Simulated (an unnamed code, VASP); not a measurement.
## Ge3Os in VASP and in the unnamed code

The input INCAR:

```
PREC = Accurate
ENCUT = 600
EDIFF = 1E-6
ISMEAR = 0
SIGMA = 0.1
LREAL = F
LASPH = T
NELM = 100
ALGO = Normal
ISIF = 3
LWAVE = F
LCHARG = F
GGA = PE
IBRION = 2
NSW = 100
EDIFFG = -0.01
```

File KPOINTS:

```
regular mesh
0
Gamma
  8 8 8
```

File POSCAR:

```
Ge3Os
1.0
    5.0745113256      0.0000000000      0.0000000000
    0.0000000000      5.0745113256      0.0000000000
    0.0000000000      0.0000000000      5.0745113256
Ge Os
6 2
Direct
    0.2500000000      0.0000000000      0.5000000000
    0.5000000000      0.7500000000      0.0000000000
    0.7500000000      0.0000000000      0.5000000000
    0.5000000000      0.2500000000      0.0000000000
    0.0000000000      0.5000000000      0.7500000000
    0.0000000000      0.5000000000      0.2500000000
    0.0000000000      0.0000000000      0.0000000000
    0.5000000000      0.5000000000      0.5000000000
```

Input for the unnamed code:

```yaml
crystal:
  lattice:
    - [5.0745113256, 0.0, 0.0]
    - [0.0, 5.0745113256, 0.0]
    - [0.0, 0.0, 5.0745113256]
  atoms:
    - { symbol: Ge, position: [0.25, 0.0, 0.5] }
    - { symbol: Ge, position: [0.5, 0.75, 0.0] }
    - { symbol: Ge, position: [0.75, 0.0, 0.5] }
    - { symbol: Ge, position: [0.5, 0.25, 0.0] }
    - { symbol: Ge, position: [0.0, 0.5, 0.75] }
    - { symbol: Ge, position: [0.0, 0.5, 0.25] }
    - { symbol: Os, position: [0.0, 0.0, 0.0] }
    - { symbol: Os, position: [0.5, 0.5, 0.5] }
basis:
  ecutwfc: 420
kpoints:
  mp_grid: { grid: [8, 8, 8] }
hamiltonian:
  xc: pbe
scf:
  occupations: { method: gaussian, width: 0.1 }
output:
  forces: true
  stress: true
  eigenvalues: true
  write_density: true
  write_potential: true
  elf: true
  volumetric_format: npy
relax:
  adjacent_minimum: "off"
  f_tol: 0.01
  max_steps: 80
  cell: { stress_tol: 0.05 }
```

Change from the starting cell: species swapped into the Nb3Sn type (Pm-3n, No. 223).

Alike in both runs: task relaxation of cell and atoms; functional PBE; k mesh 8 × 8 × 8; occupations gaussian, width 0.1 eV; no spin polarisation.

|  | VASP | unnamed code |
| --- | --- | --- |
| version | VASP 6.6.1 | unnamed code |
| potentials or method | VASP PAW PBE potentials, release 64 (Ge_d, Os) | scalar-relativistic, plane waves, PAW |
| plane-wave cutoff (eV) | 600 | 420 |
| valence electrons in the cell | 100 | 116 |

```tsv
	VASP	unnamed code	unnamed code less VASP
gap on the k mesh at the Fermi level, each at its own relaxed structure (eV)	none	none	-
relaxed volume (Å³/atom)	16.38	16.36	-0.023
relaxed cell length with the largest relative difference (Å)	5.079	5.077	-0.0023
```

A gap of «none» marks a metal or a gap that the smearing closes. The two sets of potentials don't hold the same shells in valence.

The runs have no spin-orbit coupling, so splittings on Os are missing.

Run times:

- unnamed code: 144 s of wall time on 1 thread of an Arm Neoverse N1, started by `dft run input.yaml --threads 1 --pin off --max-ram 2048MiB --backend cpu --events-out ev --progress --plain --runs-dir out`.

Each run was timed once on a host shared with other jobs, which can slow it. The unnamed code's time covers its whole relaxation, of 4 steps. The unnamed code was a development build.
